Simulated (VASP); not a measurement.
```xyz
4
Lattice="4.3300 2.1650 2.1650 2.1650 4.3300 2.1650 2.1650 2.1650 4.3300" Properties=species:S:1:pos:R:3 pbc="T T T"
Fe     0.0000     0.0000     0.0000
Fe     4.3300     4.3300     4.3300
O      2.1650     2.1650     2.1650
O      6.4950     6.4950     6.4950
```
Starting moments (μB, in the order of the record's atoms Fe Fe O O): 4.0 -4.0 0.0 0.0.

The base run (VASP): PBE GGA, plane waves, VASP's PBE PAW potentials (set 64). Settings: 520 eV cut-off, 8×8×8 Γ-centred mesh, Gaussian smearing of 0.050 eV, potentials Fe O.

The base run took about 2 core-minutes. Times come from single runs on busy shared machines, so they are rough: good to a factor of about 2.

Pressures at a finite cut-off hold a Pulay part. With the base potentials it is small: going from 520 to 800 eV takes the pressure only from -3.87 to -3.89 GPa. For the other potentials it wasn't tested.

| setting | cost over the base run | electronic steps | bands | pressure (GPa) |
|---|---|---|---|---|
| base run | reference | 17 | 18 | -3.87 |
| POTCAR Fe O_s (PBE.64 set) | within a factor of 2 | 17 | 18 | -3.86 |
| POTCAR Fe_pv O (PBE.64 set) | within a factor of 2 | 17 | 24 | -4.07 |
| POTCAR Fe_sv O (PBE.64 set) | within a factor of 2 | 17 | 26 | -5.86 |
| ENCUT = 800 | about 3 times | 17 | 18 | -3.89 |
| ENCUT = 800, POTCAR Fe O_h (PBE.64 set) | about 3 times | 17 | 18 | -6.69 |

Left out are runs that failed, have no time on record or changed the cell.

The compound is FeO in the rock salt, AFM-II order structure. The cell was not relaxed at this level.
